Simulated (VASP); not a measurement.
# A VASP study of CdCu (PBE + D3(BJ)): structure first, properties next, part 2 of 4

What structure does CdCu take at this level, and what are its properties? The cell is invented: it takes the structure of a Materials Project entry for CdAg (space group 166 there), with some of its atoms replaced by other elements, volume scaled by an estimate. It may not be a known or stable phase.

VASP 6.6.1, plane waves and PAW; the level of theory is named at each step.

Still holding for the runs below: This run has no spin polarisation. Its electron count is odd, so without a moment it is a metal by construction. The k-mesh is coarse for a metal.

So far. Step 2 (Relaxing cell and atoms (PBE + D3(BJ))): It ends with forces that vanish by symmetry and a pressure of 0.05 GPa. The relaxed cell has a = 2.871, c = 13.224 Å (conventional setting).

## (3) Second relaxation

Level of this step: PBE with D3(BJ); plane waves and PAW (Cd, Cu); invented cell (VASP).

The basis stayed that of the start cell while the cell moved. A rerun from the cell reached resets it; the error of the finite cutoff stays.

INCAR reads:

```
SYSTEM = CdCu
PREC = Accurate
ENCUT = 400
EDIFF = 1E-06
NELM = 100
ISMEAR = 0
SIGMA = 0.05
LREAL = .FALSE.
ALGO = Normal
GGA = PE
IVDW = 12
LORBIT = 11
LWAVE = .FALSE.
LCHARG = .FALSE.
IBRION = 2
NSW = 60
ISIF = 3
EDIFFG = -0.01
```

POSCAR reads:

```
CdCu
1.0
    1.4354998052      0.8287866159      4.4081042076
   -1.4354998052      0.8287866159      4.4081042076
    0.0000000000     -1.6575732318      4.4081042076
Cd Cu
1 1
Direct
    0.5000000000      0.5000000000      0.5000000000
    0.0000000000      0.0000000000      0.0000000000
```

KPOINTS reads:

```
Automatic mesh
0
Gamma
9 9 9
0 0 0
```

The projector-augmented-wave data sets are Cd and Cu (PBE family, release 64).

Run with:

```bash
$ mpirun -np 1 vasp_std
```

The program printed:

```text
[... set-up lines as in an earlier step ...]
 entering main loop
       N       E                     dE             d eps       ncg     rms          rms(c)
DAV:   1     0.133984304371E+03    0.13398E+03   -0.10314E+04  2662   0.175E+03
DAV:   2    -0.110564548757E+01   -0.13509E+03   -0.13073E+03  2578   0.340E+02
DAV:   3    -0.489799297532E+01   -0.37923E+01   -0.37817E+01  3208   0.740E+01
DAV:   4    -0.492271611772E+01   -0.24723E-01   -0.24720E-01  2922   0.531E+00
DAV:   5    -0.492311802007E+01   -0.40190E-03   -0.40190E-03  3692   0.702E-01    0.949E+00
DAV:   6    -0.481101584368E+01    0.11210E+00   -0.12398E+01  2564   0.763E+01    0.534E+00
DAV:   7    -0.418539989295E+01    0.62562E+00   -0.30938E+00  2921   0.482E+01    0.379E+00
DAV:   8    -0.418574321704E+01   -0.34332E-03   -0.11530E-01  3770   0.415E+00    0.180E+00
DAV:   9    -0.417620790153E+01    0.95353E-02   -0.10211E-01  3020   0.721E+00    0.306E-01
DAV:  10    -0.417476544939E+01    0.14425E-02   -0.15192E-02  3005   0.287E+00    0.957E-02
DAV:  11    -0.417461630137E+01    0.14915E-03   -0.13075E-03  3247   0.817E-01    0.443E-02
DAV:  12    -0.417461322535E+01    0.30760E-05   -0.24083E-05  3813   0.731E-02    0.249E-02
DAV:  13    -0.417460969423E+01    0.35311E-05   -0.13984E-05  3182   0.799E-02    0.474E-03
DAV:  14    -0.417460953812E+01    0.15611E-06   -0.82120E-07  1534   0.203E-02
   1 F= -.52078477E+01 E0= -.52076730E+01  d E =-.520785E+01
 curvature:   0.00 expect dE= 0.000E+00 dE for cont linesearch  0.000E+00
 trial: gam= 0.00000 g(F)=  0.153E-58 g(S)=  0.371E-04 ort = 0.000E+00 (trialstep = 0.100E+01)
 search vector abs. value=  0.371E-04
 bond charge predicted
       N       E                     dE             d eps       ncg     rms          rms(c)
DAV:   1    -0.417412044604E+01    0.48925E-03   -0.88049E-03  2634   0.146E+00    0.137E-01
DAV:   2    -0.417391496261E+01    0.20548E-03   -0.22629E-03  2711   0.102E+00    0.691E-02
DAV:   3    -0.417381472442E+01    0.10024E-03   -0.74735E-04  2991   0.633E-01    0.536E-02
DAV:   4    -0.417378960798E+01    0.25116E-04   -0.44300E-05  3474   0.137E-01    0.231E-02
DAV:   5    -0.417378413327E+01    0.54747E-05   -0.86081E-06  3898   0.495E-02    0.399E-03
DAV:   6    -0.417378423430E+01   -0.10103E-06   -0.41118E-07  1450   0.104E-02
   2 F= -.52078578E+01 E0= -.52076970E+01  d E =-.101012E-04
[...]
3 F= -.52078582E+01 E0= -.52076933E+01  d E =-.104123E-04
 curvature:   3.30 expect dE= 0.676E-04 dE for cont linesearch  0.532E-06
 trial: gam= 0.48667 g(F)=  0.372E-59 g(S)=  0.205E-04 ort = 0.244E-05 (trialstep = 0.943E+00)
 search vector abs. value=  0.316E-04
 bond charge predicted
       N       E                     dE             d eps       ncg     rms          rms(c)
DAV:   1    -0.417492745427E+01   -0.90164E-03   -0.64340E-03  2648   0.127E+00    0.113E-01
DAV:   2    -0.417479438451E+01    0.13307E-03   -0.18107E-03  2767   0.942E-01    0.672E-02
DAV:   3    -0.417470723524E+01    0.87149E-04   -0.60077E-04  2816   0.562E-01    0.419E-02
DAV:   4    -0.417468689006E+01    0.20345E-04   -0.24397E-05  3798   0.104E-01    0.176E-02
DAV:   5    -0.417468209602E+01    0.47940E-05   -0.53243E-06  3513   0.446E-02    0.332E-03
DAV:   6    -0.417468201202E+01    0.84003E-07   -0.34202E-07  1345   0.957E-03
   4 F= -.52078709E+01 E0= -.52077176E+01  d E =-.127233E-04
 trial-energy change:   -0.000013  1 .order   -0.000013   -0.000020   -0.000006
 step:   1.3373(harm=  1.3373)  dis= 0.00000  next Energy=    -5.207873 (dE=-0.145E-04)
 reached required accuracy - stopping structural energy minimisation
```

The job ended after 99 s (1 MPI rank of Intel Xeon Platinum 8488C (Sapphire Rapids), shared host; peak memory 0.2 GiB).

Parts of OUTCAR (step 3):

```text
  LATTYP: Found a trigonal (rhomboedric) cell.
 ALAT       =     4.7094510986
 COS(alpha) =     0.8141784854

The static configuration has the point symmetry D_3d.

 Found     85 irreducible k-points:

   ENCUT  =  400.0 eV  29.40 Ry    5.42 a.u.   7.68  7.68  7.68*2*pi/ulx,y,z

   NELECT =      23.0000    total number of electrons

 Edisp (eV)   -1.03383

 E-fermi :   5.2066

 k-point     1 :       0.0000    0.0000    0.0000
  band No.  band energies     occupation
    ...
      8       2.3242      2.00000
      9       2.3242      2.00000
     10       2.6818      2.00000
     11       2.6818      2.00000
     12       3.5329      2.00000
     13       7.0586      0.00000
     14      20.2230      0.00000
     15      20.8540      0.00000

 k-point     2 :       0.1111    0.0000    0.0000
  band No.  band energies     occupation
    ...
      8       2.2391      2.00000
      9       2.3465      2.00000
     10       2.4016      2.00000
     11       2.6537      2.00000
     12       4.2332      2.00000
     13       7.3145      0.00000
     14      17.6189      0.00000
     15      19.8150      0.00000

 Edisp (eV)   -1.03319

  Total       0.01117     0.01117     0.01310    -0.00000     0.00000     0.00000
  in kB       0.56881     0.56881     0.66690    -0.00000     0.00000     0.00000
  external pressure =        0.60 kB  Pullay stress =        0.00 kB

  energy-cutoff  :      400.00
  volume of cell :       31.47
      direct lattice vectors                 reciprocal lattice vectors
     1.436314695  0.829257093  4.403376021     0.348113127  0.200983106  0.075699493
    -1.436314695  0.829257093  4.403376021    -0.348113127  0.200983106  0.075699493
     0.000000000 -1.658514186  4.403376021     0.000000000 -0.401966213  0.075699493

 POSITION                                       TOTAL-FORCE (eV/Angst)
 -----------------------------------------------------------------------------------
      0.00000      0.00000      6.60506         0.000000      0.000000      0.000000
      0.00000      0.00000      0.00000        -0.000000     -0.000000      0.000000
 -----------------------------------------------------------------------------------
    total drift:                               -0.000000     -0.000000     -0.000000

  FREE ENERGIE OF THE ION-ELECTRON SYSTEM (eV)
  ---------------------------------------------------
  free  energy   TOTEN  =        -5.2078708767 eV

  energy  without entropy=       -5.2075642560  energy(sigma->0) =       -5.20771757

[... 5 parts as in an earlier step ...]

[... 7 further parts left out ...]
```

CONTCAR:

```
CdCu
   1.00000000000000
     1.4363146945482510    0.8292570931947084    4.4033760212389481
    -1.4363146945482510    0.8292570931947084    4.4033760212389481
     0.0000000000000000   -1.6585141863894168    4.4033760212389481
  Cd              Cu
     1     1
Direct
     0.5000000000000000    0.5000000000000000    0.5000000000000000
     0.0000000000000000    0.0000000000000000    0.0000000000000000
```

Step by step:

```tsv
step	energy less that of the first step (eV)	largest force (eV/Å)	pressure (GPa)	volume (Å³)
1	0.0000	0.0000	-0.05	31.47
2	0.0000	0.0000	0.08	31.44
3	0.0000	0.0000	0.07	31.45
4	0.0000	0.0000	0.06	31.47
```

```tsv
conventional cell, symmetrised	before	after	change
a (Å)	2.871	2.873	+0.1 %
b (Å)	2.871	2.873	+0.1 %
c (Å)	13.224	13.210	-0.1 %
volume (Å³/atom)	15.73	15.73	+0.0 %
```

Final coordinates:

```cif
data_structure
_symmetry_space_group_name_H-M 'P 1'
_symmetry_Int_Tables_number 1
_cell_length_a 4.7054
_cell_length_b 4.7054
_cell_length_c 4.7054
_cell_angle_alpha 35.547
_cell_angle_beta 35.547
_cell_angle_gamma 35.547
_cell_volume 31.47
loop_
_atom_site_label
_atom_site_type_symbol
_atom_site_fract_x
_atom_site_fract_y
_atom_site_fract_z
_atom_site_occupancy
Cd1 Cd 0.50000 0.50000 0.50000 1
Cu2 Cu 0.00000 0.00000 0.00000 1
```

Numbers from this step:

- free energy (TOTEN): -5.208 eV
- energy at zero smearing: -5.208 eV
- Fermi energy: 5.207 eV
- pressure: 0.06015 GPa
- SCF cycles over all ionic steps: 31

It ends with forces that vanish by symmetry and a pressure of 0.06 GPa. The volume moved by under 0.01 %, so the volume is settled.

## (4) Single point with fields (PBE + D3(BJ))

The relaxed cell gets a fresh self-consistent run, on a basis set for its own volume, to fix the density and to check the remaining stress.

INCAR, as its differences from that of step 3:

```diff
@@ -13,6 +13,5 @@
 LWAVE = .FALSE.
-LCHARG = .FALSE.
-IBRION = 2
-NSW = 60
-ISIF = 3
-EDIFFG = -0.01
+LCHARG = .TRUE.
+ISIF = 2
+LELF = .TRUE.
+LVHAR = .TRUE.
```

POSCAR reads:

```
CdCu
1.0
    1.4363146945      0.8292570932      4.4033760212
   -1.4363146945      0.8292570932      4.4033760212
    0.0000000000     -1.6585141864      4.4033760212
Cd Cu
1 1
Direct
    0.5000000000      0.5000000000      0.5000000000
    0.0000000000      0.0000000000      0.0000000000
```

KPOINTS is that of step 3.

Run with:

```bash
$ mpirun -np 1 vasp_std
```

The program printed:

```text
[... set-up lines as in an earlier step ...]
 entering main loop
       N       E                     dE             d eps       ncg     rms          rms(c)
DAV:   1     0.135269482519E+03    0.13527E+03   -0.10371E+04  2662   0.175E+03
DAV:   2    -0.110859752239E+01   -0.13638E+03   -0.13206E+03  2585   0.344E+02
DAV:   3    -0.489621066001E+01   -0.37876E+01   -0.37774E+01  3173   0.744E+01
DAV:   4    -0.492273842968E+01   -0.26528E-01   -0.26524E-01  2963   0.543E+00
DAV:   5    -0.492318786255E+01   -0.44943E-03   -0.44943E-03  3707   0.732E-01    0.949E+00
DAV:   6    -0.481174702319E+01    0.11144E+00   -0.12406E+01  2564   0.764E+01    0.534E+00
DAV:   7    -0.418544391550E+01    0.62630E+00   -0.30937E+00  2907   0.483E+01    0.378E+00
DAV:   8    -0.418593219518E+01   -0.48828E-03   -0.11680E-01  3782   0.417E+00    0.180E+00
DAV:   9    -0.417636047957E+01    0.95717E-02   -0.10276E-01  3013   0.724E+00    0.307E-01
DAV:  10    -0.417490300192E+01    0.14575E-02   -0.15321E-02  3033   0.289E+00    0.961E-02
DAV:  11    -0.417475240118E+01    0.15060E-03   -0.13126E-03  3289   0.819E-01    0.443E-02
DAV:  12    -0.417474938659E+01    0.30146E-05   -0.24260E-05  3749   0.730E-02    0.246E-02
DAV:  13    -0.417474590985E+01    0.34767E-05   -0.14000E-05  3181   0.800E-02    0.451E-03
DAV:  14    -0.417474576652E+01    0.14333E-06   -0.75803E-07  1576   0.194E-02
   1 F= -.52079346E+01 E0= -.52077813E+01  d E =-.306729E-03
```

It took 50 s on 1 MPI rank; peak memory 0.2 GiB.

From OUTCAR (step 4):

```text
  LATTYP: Found a trigonal (rhomboedric) cell.
 ALAT       =     4.7053573310
 COS(alpha) =     0.8136436092

The static configuration has the point symmetry D_3d.

 Found     85 irreducible k-points:

   ENCUT  =  400.0 eV  29.40 Ry    5.42 a.u.   7.67  7.67  7.67*2*pi/ulx,y,z

   NELECT =      23.0000    total number of electrons

 E-fermi :   5.2067

 k-point     1 :       0.0000    0.0000    0.0000
  band No.  band energies     occupation
    ...
      8       2.3247      2.00000
      9       2.3247      2.00000
     10       2.6823      2.00000
     11       2.6823      2.00000
     12       3.5329      2.00000
     13       7.0587      0.00000
     14      20.2230      0.00000
     15      20.8540      0.00000

 k-point     2 :       0.1111    0.0000   -0.0000
  band No.  band energies     occupation
    ...
      8       2.2396      2.00000
      9       2.3469      2.00000
     10       2.4021      2.00000
     11       2.6542      2.00000
     12       4.2333      2.00000
     13       7.3146      0.00000
     14      17.6189      0.00000
     15      19.8151      0.00000

 Edisp (eV)   -1.03319

  Total      -0.01088    -0.01088    -0.01016     0.00000     0.00000     0.00000
  in kB      -0.55389    -0.55389    -0.51714     0.00000     0.00000     0.00000
  external pressure =       -0.54 kB  Pullay stress =        0.00 kB

 POSITION                                       TOTAL-FORCE (eV/Angst)
 -----------------------------------------------------------------------------------
      0.00000      0.00000      6.60506        -0.000000     -0.000000      0.000000
      0.00000      0.00000      0.00000         0.000000      0.000000      0.000000
 -----------------------------------------------------------------------------------
    total drift:                               -0.000000     -0.000000     -0.000000

  FREE ENERGIE OF THE ION-ELECTRON SYSTEM (eV)
  ---------------------------------------------------
  free  energy   TOTEN  =        -5.2079346312 eV

  energy  without entropy=       -5.2076279019  energy(sigma->0) =       -5.20778127

[... 6 parts as in an earlier step ...]

[... 6 further parts left out ...]
```

This step gave:

| Item | Value |
| --- | --- |
| SCF cycles | 14 |
| pressure | -0.05416 GPa |

Valence electrons inside each PAW sphere by angular momentum. Sphere charges, by row:

```tsv
atom	s (e)	p (e)	d (e)	tot (e)
Cd1	0.529	0.426	9.477	10.43
Cu2	0.39	0.292	9.203	9.884
```

Valence density in the ac plane of the conventional cell at fractional y = 0.000, with atoms of Cd and Cu within 0.2 Å of it. It is the smooth field of the valence electrons, not physical close to the nuclei.

Ten steps, logarithmic in the rise over the least value, from '_' (0 e/Å³) to '@' (13 e/Å³), each cell a mean:
```
@@%%##++::..______..--++##%%
----::....________......::--
............::::::..........
__......::--======--::....__
____....::----------::....__
________..............______
________............________
______....::::::::::....____
______....::::::::::....____
............................
++++==--::....__....::--++++
%%%%##**==::......::==**##%%
%%####++--::......::==**##%%
====--::....______....::--==
............................
______....::::::::::....____
______....::::::::::..______
__________..........________
______......::::::....______
____....::--======--::....__
__......::----------::....__
............................
++++==::....______....::==++
@@@@%%++::..____....--**%%@@
```
Columns run along a (2.9 Å), rows up along c (13.2 Å), edges of the conventional cell, whose origin can differ from the input's. Atoms in or near the plane, at fractional coordinates: Cd at (0.00, 0.50), Cu at (0.00, 0.00).

ELF in the ac plane of the conventional cell at fractional y = 0.000, with atoms of Cd and Cu within 0.2 Å of it. It is the smooth field of the valence electrons, not physical close to the nuclei.

Ten even steps from '0' (0.01) to '9' (0.28), each cell a mean:
```
01256678766420
66677788877766
99987778777899
99778999997789
88777899987778
77777777777777
77777767677777
88766666666678
99876666666799
88887777777888
67888788878876
10269877789510
11479778789631
78887888877888
99887666667889
99866666666689
78766666666678
77777777777777
77777788777777
88768999997678
99877899987789
88887777778888
45566788876654
00146678766300
```
Columns run along a (2.9 Å), rows up along c (13.2 Å), edges of the conventional cell, whose origin can differ from the input's. Atoms in or near the plane, at fractional coordinates: Cd at (0.00, 0.50), Cu at (0.00, 0.00).

Electrostatic potential energy in the ac plane of the conventional cell at fractional y = 0.000, with atoms of Cd and Cu within 0.2 Å of it. With pseudopotentials it is smooth inside the atoms' cores, unlike the true potential.

Values in eV, 24 rows by 14 columns, each cell a mean:
```
-33 -33 -31 -23  -9  -1   1   1   1  -2 -13 -26 -32 -33
-13 -11  -8  -3  -1   0   1   1   1   0  -1  -4  -8 -11
  0   0   0  -1  -2  -4  -5  -5  -5  -4  -2  -1   0   0
  0   0  -2  -4  -8 -10 -11 -11 -11 -10  -7  -3  -1   0
  0   0  -1  -3  -6  -9 -10 -11 -10  -9  -6  -3  -1   0
  2   2   1   0  -1  -2  -3  -3  -3  -2  -1   1   1   2
  2   2   2   1   0  -1  -2  -2  -2  -1   0   1   2   2
  2   2   1   0  -2  -7 -12 -14 -12  -6  -1   1   1   2
  2   2   1   0  -1  -5  -9 -10  -8  -4  -1   0   1   2
 -2  -2  -1  -1   0   0   0   0   0   0   0  -1  -1  -2
-12 -12 -11  -9  -5  -2   0   0  -1  -3  -6  -9 -11 -12
-16 -16 -15 -13 -11  -7  -3  -2  -4  -8 -12 -14 -15 -16
-16 -15 -14 -13 -10  -6  -2  -1  -3  -7 -11 -13 -15 -15
-10  -9  -8  -6  -3  -1   0   1   0  -1  -4  -6  -8  -9
  0   0   0   0   0   0  -1  -1  -1   0   0   0   0   0
  2   2   1   0  -2  -7 -12 -14 -12  -6  -1   0   1   2
  2   2   1   0  -1  -5  -9 -10  -8  -4  -1   1   2   2
  2   2   2   1   0   0  -1  -1  -1   0   1   2   2   2
  2   1   1  -1  -2  -4  -5  -6  -5  -4  -2   0   1   1
  0   0  -2  -4  -8 -10 -11 -12 -11 -10  -7  -3  -1   0
  0   0  -1  -3  -6  -9 -10 -11 -10  -9  -6  -3  -1   0
  0   0  -1  -1  -1  -2  -3  -3  -2  -2  -1  -1   0   0
-22 -20 -16  -8  -2   0   1   1   1   0  -3 -10 -17 -21
-34 -34 -33 -27 -13  -2   1   1   0  -3 -17 -30 -33 -34
```
Columns run along a (2.9 Å; values clipped at the 3rd and 97th percentile), rows up along c (13.2 Å), edges of the conventional cell, whose origin can differ from the input's. Atoms in or near the plane, at fractional coordinates: Cd at (0.00, 0.50), Cu at (0.00, 0.00).

In this run the pressure is -0.05 GPa, small enough to go on.

(Continued in part 3 of 4.)

[Lines on the potential files, build, host, timing and source positions are cut from VASP's logs without a mark.]

[Logs are printed without paths, hosts, clocks, repeated set-up lines and the standing remarks that a program may print on its own settings, such as how far it seeks lower states.]

[Hosts, paths, dates, database ids (printed as entryN), source tags and the programs' standing remarks are cut or masked in the printed files.]

[A measured line is paired with the nearest computed mode of its activity, which favours agreement.]

[In band tables of VASP the shares of atoms and orbitals are scaled to a sum of 1 inside the atoms' spheres.]
